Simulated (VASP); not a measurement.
# CuPd2F: a set of VASP runs

Aim: see what CuPd2F gives as the level of theory, the job and the settings change. The steps: rough relaxation of the start cell, second relaxation, reference run, total energy, forces and stress (rev-vdW-DF2 + U, through ASE), relaxation driven by ASE (revPBE), a single point (PBE, through ASE) and relaxing cell and atoms (rSCAN, through ASE). The cell is generated by rule, not measured, and may not be a known phase.

Calculated with VASP 6.6.1; PBE, no spin polarisation; plane waves and PAW (Cu, Pd, F), in the first sound run; inputs show where later runs differ.

## Step 1: Starting point

Before any relaxation, the start is as follows. Symmetry: P6/mmm, No. 191, hexagonal system. Conventional cell: a = 3.313 Å, b = 3.313 Å, c = 3.734 Å, α = 90.00°, β = 90.00°, γ = 120.00°. Nearest to Cu lie 2 F at 1.87 Å. Pd has 3 F at 1.91 Å and 3 Pd at 1.91 Å nearest. Nearest to F lie 2 Cu at 1.87 Å and 6 Pd at 1.91 Å. Farther neighbours and most contacts between anions are not listed.

## Step 2: Rough relaxation of the start cell

The start is only an estimate, so a cheap relaxation brings it near a minimum before any careful run. PBE, the usual starting point, adds the gradient of the density.

The input, INCAR:

```
SYSTEM = CuPd2F
PREC = Normal
ENCUT = 520
EDIFF = 1E-05
NELM = 60
ISMEAR = -1
SIGMA = 0.05
LREAL = .FALSE.
ALGO = Fast
GGA = PE
NBANDS = 25
LORBIT = 11
LWAVE = .FALSE.
LCHARG = .FALSE.
KPAR = 2
IBRION = 2
NSW = 40
ISIF = 3
EDIFFG = -0.04
```

The input, POSCAR:

```
CuPd2F
1.0
    3.3131087800      0.0000000000      0.0000000000
   -1.6565543900      2.8692363700      0.0000000000
    0.0000000000      0.0000000000      3.7338728400
Cu Pd F
1 2 1
Direct
    0.0000000000      0.0000000000      0.5000000000
    0.3333333300      0.6666666700      0.0000000000
    0.6666666700      0.3333333300      0.0000000000
    0.0000000000      0.0000000000      0.0000000000
```

The input, KPOINTS:

```
Automatic mesh
0
Gamma
6 6 5
0 0 0
```

PAW data sets: Cu, Pd and F (PBE family, release 64).

The run is started by

```console
$ mpirun -np 2 vasp_std
```

Output:

```text
[banner, memory and clock lines left out]
running    2 mpi-ranks, on    1 nodes
 distrk:  each k-point on    1 cores,    2 groups
 distr:  one band on    1 cores,    1 groups

 POSCAR found type information on POSCAR CuPdF
 POSCAR found :  3 types and       4 ions
 LDA part: xc-table for (Slater+PW92), standard interpolation
 POSCAR, INCAR and KPOINTS ok, starting setup
 FFT: planning ... GRIDC
 FFT: planning ... GRID_SOFT
 FFT: planning ... GRID
 WAVECAR not read
 entering main loop
       N       E                     dE             d eps       ncg     rms          rms(c)
DAV:   1     0.323660024885E+03    0.32366E+03   -0.19827E+04  1162   0.216E+03
DAV:   2     0.236358577773E+02   -0.30002E+03   -0.28588E+03  1094   0.426E+02
DAV:   3     0.567041576414E+01   -0.17965E+02   -0.17460E+02  1187   0.113E+02
DAV:   4     0.526680505387E+01   -0.40361E+00   -0.40254E+00  1341   0.155E+01
DAV:   5     0.525327434977E+01   -0.13531E-01   -0.13530E-01  1413   0.275E+00    0.724E+01
RMM:   6     0.544562315112E+01    0.19235E+00   -0.11411E+01  1081   0.426E+01    0.363E+01
RMM:   7     0.498496741360E+01   -0.46066E+00   -0.12290E+01  1224   0.376E+01    0.428E+01
RMM:   8     0.648235872047E+01    0.14974E+01   -0.83577E+00  1122   0.378E+01    0.858E+00
RMM:   9     0.719490307609E+01    0.71254E+00   -0.93748E-01  1127   0.130E+01    0.327E+00
RMM:  10     0.723253239137E+01    0.37629E-01   -0.82501E-02  1256   0.234E+00    0.300E+00
RMM:  11     0.723801829651E+01    0.54859E-02   -0.12660E-02  1282   0.726E-01    0.296E+00
RMM:  12     0.726451493079E+01    0.26497E-01   -0.46992E-03  1164   0.649E-01    0.259E+00
RMM:  13     0.732900418587E+01    0.64489E-01   -0.51863E-02  1416   0.183E+00    0.120E+00
RMM:  14     0.732358187873E+01   -0.54223E-02   -0.33613E-03  1198   0.722E-01    0.176E+00
RMM:  15     0.732220578322E+01   -0.13761E-02   -0.82353E-04  1163   0.203E-01    0.187E+00
RMM:  16     0.731662896175E+01   -0.55768E-02   -0.13301E-03  1173   0.431E-01    0.205E+00
RMM:  17     0.733676153328E+01    0.20133E-01   -0.21630E-02  1521   0.166E+00    0.117E+00
RMM:  18     0.733842089360E+01    0.16594E-02   -0.72378E-04  1179   0.319E-01    0.104E+00
RMM:  19     0.734121655017E+01    0.27957E-02   -0.12121E-02  1559   0.122E+00    0.416E-01
RMM:  20     0.734103330057E+01   -0.18325E-03   -0.43061E-04  1192   0.254E-01    0.278E-01
RMM:  21     0.734131478882E+01    0.28149E-03   -0.41546E-04   983   0.260E-01    0.199E-01
RMM:  22     0.734129773316E+01   -0.17056E-04   -0.54735E-05   895   0.711E-02    0.822E-02
RMM:  23     0.734132280521E+01    0.25072E-04   -0.19758E-05   703   0.572E-02    0.701E-02
RMM:  24     0.734132425590E+01    0.14507E-05   -0.61127E-06   614   0.220E-02
   1 F= 0.73413243E+01 E0= 0.73507455E+01  d E =0.734132E+01
 curvature:   0.00 expect dE= 0.000E+00 dE for cont linesearch  0.000E+00
 trial: gam= 0.00000 g(F)=  0.195E-42 g(S)=  0.239E+03 ort = 0.000E+00 (trialstep = 0.100E+01)
 search vector abs. value=  0.239E+03
 bond charge predicted
       N       E                     dE             d eps       ncg     rms          rms(c)
DAV:   1    -0.410146634954E+03   -0.41749E+03   -0.18009E+04  1705   0.534E+02BRMIX: very serious problems
 the old and the new charge density differ
 old charge density:    38.00000 new   38.00039
BRMIX: very serious problems
 the old and the new charge density differ
 old charge density:    38.00000 new   38.00039
    0.957E+01
RMM:   2    -0.123639496177E+03    0.28651E+03   -0.99196E+02  1101   0.186E+02    0.719E+01
RMM:   3     0.111223111842E+03    0.23486E+03   -0.58028E+02  1075   0.137E+02    0.454E+01
RMM:   4     0.953226900311E+02   -0.15900E+02   -0.10306E+02  1079   0.613E+01    0.299E+01
RMM:   5     0.108235223041E+03    0.12913E+02   -0.91757E+00  1079   0.151E+01    0.217E+01
RMM:   6     0.101153108218E+03   -0.70821E+01   -0.22118E+01  1130   0.211E+01    0.278E+01
RMM:   7     0.118795863907E+03    0.17643E+02   -0.90859E+00  1087   0.153E+01    0.171E+01
RMM:   8     0.117189555243E+03   -0.16063E+01   -0.69193E+00  1100   0.121E+01    0.122E+01
RMM:   9     0.113761792632E+03   -0.34278E+01   -0.18215E+00  1123   0.554E+00    0.136E+01
RMM:  10     0.113251216823E+03   -0.51058E+00   -0.71825E-01  1074   0.463E+00    0.132E+01
RMM:  11     0.115490594133E+03    0.22394E+01   -0.57949E-01  1091   0.373E+00    0.119E+01
RMM:  12     0.117762790283E+03    0.22722E+01   -0.64547E-01  1133   0.363E+00    0.103E+01
RMM:  13     0.118248805194E+03    0.48601E+00   -0.24059E-01  1123   0.115E+00    0.991E+00
RMM:  14     0.118119036565E+03   -0.12977E+00   -0.37172E-01  1176   0.498E-01    0.996E+00
RMM:  15     0.118984965712E+03    0.86593E+00   -0.34098E-01  1262   0.154E+00    0.922E+00
RMM:  16     0.119579047059E+03    0.59408E+00   -0.19006E-01  1201   0.105E+00    0.849E+00
RMM:  17     0.120212536954E+03    0.63349E+00   -0.36573E-01  1391   0.149E+00    0.333E+00
RMM:  18     0.120008679338E+03   -0.20386E+00   -0.79352E-01  1101   0.654E-01    0.382E+00
RMM:  19     0.119841252546E+03   -0.16743E+00   -0.74264E-02  1199   0.618E-01    0.661E+00
RMM:  20     0.119001539748E+03   -0.83971E+00   -0.70262E-01  1662   0.275E+00    0.134E+01
RMM:  21     0.119925790842E+03    0.92425E+00   -0.18426E-01  1480   0.198E+00    0.728E+00
RMM:  22     0.120063820855E+03    0.13803E+00   -0.67978E-02  1452   0.115E+00    0.436E+00
RMM:  23     0.119874195862E+03   -0.18962E+00   -0.13547E-01  1237   0.892E-01    0.729E+00
RMM:  24     0.119782161964E+03   -0.92034E-01   -0.67975E-02  1143   0.341E-01    0.796E+00
RMM:  25     0.119915296776E+03    0.13313E+00   -0.27877E-02  1242   0.586E-01    0.708E+00
RMM:  26     0.119936235932E+03    0.20939E-01   -0.10085E-02  1137   0.225E-01    0.684E+00
RMM:  27     0.119907044932E+03   -0.29191E-01   -0.50249E-03  1095   0.129E-01    0.710E+00
RMM:  28     0.119892680945E+03   -0.14364E-01   -0.41629E-03  1158   0.221E-01    0.732E+00
RMM:  29     0.119818956336E+03   -0.73725E-01   -0.11956E-02  1391   0.452E-01    0.804E+00
RMM:  30     0.119692622868E+03   -0.12633E+00   -0.10393E-02  1465   0.406E-01    0.908E+00
RMM:  31     0.119928363714E+03    0.23574E+00   -0.17008E-02  1598   0.573E-01    0.732E+00
[...]
RMM:  49     0.120135619910E+03   -0.11388E-03   -0.88484E-04   298   0.739E-03    0.364E-02
RMM:  50     0.120135574070E+03   -0.45840E-04   -0.53705E-04   174   0.599E-03    0.357E-02
RMM:  51     0.120135512230E+03   -0.61839E-04   -0.59901E-04   261   0.642E-03    0.383E-02
RMM:  52     0.120135481913E+03   -0.30318E-04   -0.38617E-04   175   0.572E-03    0.355E-02
RMM:  53     0.120135432978E+03   -0.48935E-04   -0.41116E-04   182   0.532E-03    0.356E-02
RMM:  54     0.120135404973E+03   -0.28005E-04   -0.28060E-04   146   0.464E-03    0.354E-02
RMM:  55     0.120135375605E+03   -0.29368E-04   -0.28906E-04   110   0.433E-03    0.357E-02
RMM:  56     0.120135358806E+03   -0.16799E-04   -0.20514E-04   109   0.430E-03    0.359E-02
RMM:  57     0.120135341647E+03   -0.17159E-04   -0.20255E-04   125   0.463E-03    0.356E-02
RMM:  58     0.120135325477E+03   -0.16170E-04   -0.14844E-04   107   0.456E-03    0.357E-02
RMM:  59     0.120135310078E+03   -0.15399E-04   -0.14791E-04    99   0.398E-03    0.377E-02
RMM:  60     0.120135305075E+03   -0.50035E-05   -0.11004E-04   103   0.380E-03
|                                                                             |
|           W    W    AA    RRRRR   N    N  II  N    N   GGGG   !!!           |
|           W    W   A  A   R    R  NN   N  II  NN   N  G    G  !!!           |
|           W    W  A    A  R    R  N N  N  II  N N  N  G       !!!           |
|           W WW W  AAAAAA  RRRRR   N  N N  II  N  N N  G  GGG   !            |
|           WW  WW  A    A  R   R   N   NN  II  N   NN  G    G                |
|           W    W  A    A  R    R  N    N  II  N    N   GGGG   !!!           |
|                                                                             |
|     The electronic self-consistency was not achieved in the given           |
|     number of steps (NELM). The forces and other quantities evaluated       |
|     might not be reliable so examine the results carefully. If you find     |
|     spurious results, we suggest increasing NELM, if you were close to      |
|     convergence or switching to a different ALGO or adjusting the           |
|     density mixing parameters otherwise.                                    |
|                                                                             |

   2 F= 0.12013531E+03 E0= 0.12017683E+03  d E =0.112794E+03
[...]
|     The electronic self-consistency was not achieved in the given           |
[... from here on, the cycles between the ionic steps are left out ...]
   3 F= 0.43880463E+03 E0= 0.43881120E+03  d E =0.431463E+03
[...]
|     The electronic self-consistency was not achieved in the given           |
   4 F= -.11797908E+02 E0= -.11788883E+02  d E =-.191392E+02
   5 F= -.13759723E+02 E0= -.13746223E+02  d E =-.211010E+02
   6 F= -.13761911E+02 E0= -.13745680E+02  d E =-.211032E+02
   7 F= -.13836589E+02 E0= -.13822458E+02  d E =-.746783E-01
   8 F= -.13858663E+02 E0= -.13846194E+02  d E =-.967524E-01
   9 F= -.13859433E+02 E0= -.13847188E+02  d E =-.975224E-01
  10 F= -.13859793E+02 E0= -.13847505E+02  d E =-.978824E-01
  11 F= -.13859725E+02 E0= -.13847441E+02  d E =-.978146E-01
 curvature:  -0.41 expect dE=-0.458E-03 dE for cont linesearch -0.124E-04
 ZBRENT: accuracy reached
 trial: gam=-0.00407 g(F)=  0.883E-42 g(S)=  0.110E-02 ort =-0.183E-02 (trialstep = 0.100E+01)
 search vector abs. value=  0.112E-02
 bond charge predicted
       N       E                     dE             d eps       ncg     rms          rms(c)
DAV:   1    -0.138767136150E+02   -0.16987E-01   -0.30779E-01  1332   0.800E+00    0.106E+00
RMM:   2    -0.138721836704E+02    0.45299E-02   -0.10737E-01  1082   0.414E+00    0.977E-01
RMM:   3    -0.138619558957E+02    0.10228E-01   -0.50741E-02  1132   0.289E+00    0.524E-01
RMM:   4    -0.138595304155E+02    0.24255E-02   -0.43347E-03  1108   0.711E-01    0.129E-01
RMM:   5    -0.138593972963E+02    0.13312E-03   -0.83465E-04  1107   0.335E-01    0.115E-01
RMM:   6    -0.138593274146E+02    0.69882E-04   -0.34766E-04  1074   0.182E-01    0.225E-02
RMM:   7    -0.138593317749E+02   -0.43603E-05   -0.84998E-05   902   0.898E-02
  12 F= -.13859332E+02 E0= -.13847279E+02  d E =0.393657E-03
 trial-energy change:    0.000394  1 .order   -0.000259   -0.001114    0.000597
 step:   0.6525(harm=  0.6525)  dis= 0.00000  next Energy=   -13.860088 (dE=-0.363E-03)
 reached required accuracy - stopping structural energy minimisation
```

The job ended after 95 s (2 MPI ranks of Intel Xeon Platinum 8259CL at 2.50GHz (Skylake/Cascade Lake), shared host; peak memory 0.26 GiB; 3.2 min of CPU time).

Lines that name or quote the potential files are left out of all logs, and their timing lines are given in words.

OUTCAR, selected parts (step 2):

```text
ion  position               nearest neighbor table
   1  0.000  0.000  0.500-   4 1.87   4 1.87   2 2.67   2 2.67   3 2.67   3 2.67   3 2.67   3 2.67
                             2 2.67   2 2.67   3 2.67   3 2.67   2 2.67   2 2.67
   2  0.333  0.667  0.000-   4 1.91   3 1.91   3 1.91   4 1.91   4 1.91   3 1.91   1 2.67   1 2.67
                             1 2.67   1 2.67   1 2.67   1 2.67
   3  0.667  0.333  0.000-   4 1.91   2 1.91   2 1.91   4 1.91   4 1.91   2 1.91   1 2.67   1 2.67
                             1 2.67   1 2.67   1 2.67   1 2.67
   4  0.000  0.000  0.000-   1 1.87   1 1.87   3 1.91   2 1.91   3 1.91   2 1.91   3 1.91   2 1.91

  LATTYP: Found a hexagonal cell.
 ALAT       =     3.3131087800
 C/A-ratio  =     1.1269997721

 Subroutine GETGRP returns: Found 24 space group operations
 (whereof 24 operations were pure point group operations)

The static configuration has the point symmetry D_6h.

 Found     21 irreducible k-points:

   k-points           NKPTS =     21   k-points in BZ     NKDIM =     21   number of bands    NBANDS=     25

   dimension x,y,z NGX =    18 NGY =   18 NGZ =   24
   dimension x,y,z NGXF=    36 NGYF=   36 NGZF=   48

   ENCUT  =  520.0 eV  38.22 Ry    6.18 a.u.   6.16  6.16  6.94*2*pi/ulx,y,z

   NELECT =      38.0000    total number of electrons

 k-points in reciprocal lattice and weights: Automatic mesh
   0.00000000  0.00000000  0.00000000       0.006
   0.16666667 -0.00000000  0.00000000       0.033
   0.33333333  0.00000000  0.00000000       0.033
   0.50000000  0.00000000  0.00000000       0.017
   0.16666667  0.16666667  0.00000000       0.033
   0.33333333  0.16666667  0.00000000       0.067
   0.33333333  0.33333333  0.00000000       0.011
   0.00000000  0.00000000  0.20000000       0.011
   0.16666667 -0.00000000  0.20000000       0.067
[...]
0.33333333  0.16666667  0.40000000       0.133
   0.33333333  0.33333333  0.40000000       0.022

 average (electrostatic) potential at core
       1 -64.6576       2 -73.9295       3 -73.9295       4 -76.2073

 E-fermi :   5.7233

 k-point     1 :       0.0000    0.0000    0.0000
  band No.  band energies     occupation
    ...
     16       4.9331      2.00000
     17       5.0351      2.00000
     18       5.0352      2.00000
     19       5.4102      1.99620
     20       5.4102      1.99619
     21      12.5268      0.00000
     22      12.6668      0.00000
     23      12.8162      0.00000
     24      12.8167      0.00000
     25      13.7825      0.00000

 k-point     2 :       0.1667   -0.0000    0.0000
  band No.  band energies     occupation
    ...
     16       4.8716      2.00000
     17       4.9537      2.00000
     18       5.1599      1.99997
     19       5.2005      1.99994
     20       5.4224      1.99514
     21      10.5636      0.00000
     22      11.6324      0.00000
     23      12.3777      0.00000
     24      12.9841      0.00000
     25      15.0429      0.00000

 k-point     3 :       0.3333    0.0000    0.0000
  band No.  band energies     occupation
    ...
     16       4.8872      2.00000
     17       4.9081      2.00000
     18       5.1684      1.99997
     19       5.3588      1.99864
     20       5.4502      1.99155
     21       8.4097      0.00000
     22      10.5969      0.00000
     23      11.9493      0.00000
     24      14.1712      0.00000
     25      16.3078      0.00000

  Total        0.1147682      0.1147682      0.0229416      0.0000000      0.0000000     -0.0000000
  in kB        3.0167806      3.0167806      0.6030385      0.0000000      0.0000000     -0.0000000
  external PRESSURE =       2.2121999 kB  Pullay stress =       0.0000000 kB

  energy-cutoff  :      520.00
  volume of cell :       60.95
      direct lattice vectors                 reciprocal lattice vectors
     4.322547084  0.000000000  0.000000000     0.231345080  0.133567144 -0.000000000
    -2.161273542  3.743435586 -0.000000000     0.000000000  0.267134288 -0.000000000
    -0.000000000  0.000000000  3.766849138    -0.000000000  0.000000000  0.265473865

 POSITION                                       TOTAL-FORCE (eV/Angst)
 -----------------------------------------------------------------------------------
      2.16127      3.74344      1.88342        -0.000000     -0.000000      0.000000
     -0.00000      2.49562     -0.00000         0.000000     -0.000000      0.000000
      2.16127      1.24781      3.76685        -0.000000     -0.000000     -0.000000
      2.16127      3.74344      3.76685        -0.000000      0.000000      0.000000
 -----------------------------------------------------------------------------------
    total drift:                                0.000000      0.000000     -0.000000

  FREE ENERGIE OF THE ION-ELECTRON SYSTEM (eV)
  ---------------------------------------------------
  free  energy   TOTEN  =       -13.8593317749 eV

  energy  without entropy=      -13.8352270954  energy(sigma->0) =      -13.84727944

 reached required accuracy - stopping structural energy minimisation

 total charge
# of ion       s       p       d       tot
------------------------------------------
    1        0.320   0.227   9.273   9.820
    2        0.419   0.281   8.643   9.343
    3        0.419   0.281   8.643   9.343
    4        1.837   4.380   0.000   6.217
--------------------------------------------------
tot          2.994   5.168  26.560  34.722

[... 3 further parts left out ...]
```

This run has no spin polarisation, although Cu can carry a moment. The k-mesh is coarse for a metal. LASPH is off, so gradient terms of the non-spherical density inside the spheres are left out; for open d or f shells this can shift gaps and moments. This relaxation is a rough one on cheap settings, only to bring the start near its minimum. After so large a change of volume the plane waves of the start cell no longer fit, so the final stress carries a basis-set error. The run keeps the 24 symmetry operations of its start, so it cannot find a distortion of lower symmetry.

The steps of the relaxation:

```
step  energy less that of the first step (eV)  largest force (eV/Å)  pressure (GPa)  volume (Å³)
   1                                   0.0000                0.0000          330.43        35.49
   2                                 112.7940                0.0000         -251.58       216.94
   3                                 431.4633                0.0000           80.39        54.78
   4                                 -19.1392                0.0000           12.26        61.43
   5                                 -21.1010                0.0000           -1.38        63.37
   6                                 -21.1032                0.0000           -3.05        64.03
   7                                 -21.1779                0.0000           -1.78        62.58
   8                                 -21.2000                0.0000           -1.00        61.60
   9                                 -21.2008                0.0000           -0.07        61.18
  10                                 -21.2011                0.0000           -0.69        61.32
  11                                 -21.2010                0.0000           -0.38        61.27
  12                                 -21.2007                0.0000            0.22        60.95
```

```
     cell as run  before  after   change
           a (Å)   3.313  4.323  +30.5 %
           b (Å)   3.313  4.323  +30.5 %
           c (Å)   3.734  3.767   +0.9 %
volume (Å³/atom)    8.87  15.24  +71.7 %
```

The relaxed structure:

```xyz
4
Lattice="4.3225 0.0000 0.0000 -2.1613 3.7434 0.0000 0.0000 0.0000 3.7668" Properties=species:S:1:pos:R:3 pbc="T T T"
Cu    0.0000    0.0000    1.8834
Pd    0.0000    2.4956    0.0000
Pd    2.1613    1.2478    0.0000
F     0.0000    0.0000    0.0000
```

Numbers from this step:

```
electrons                       : 38
bands                           : 25
irreducible k-points            : 21
symmetry operations             : 24
free energy (TOTEN)             : -13.86 eV
energy at zero smearing         : -13.85 eV
Fermi energy                    : 5.723 eV
pressure                        : 0.2212 GPa
metallic                        : yes
SCF cycles over all ionic steps : 274
```

It ends with forces that vanish by symmetry and a pressure of 0.22 GPa.

(Continued in part 2 of 5.)

[Lines on the potential files, build, host, timing and source positions are cut from VASP's logs without a mark.]

[Logs are printed without paths, hosts, clocks, repeated set-up lines and the standing remarks that a program may print on its own settings, such as how far it seeks lower states.]

[Hosts, paths, dates, database ids (printed as entryN), source tags and the programs' standing remarks are cut or masked in the printed files.]

[A measured line is paired with the nearest computed mode of its activity, which favours agreement.]

[In band tables of VASP the shares of atoms and orbitals are scaled to a sum of 1 inside the atoms' spheres.]
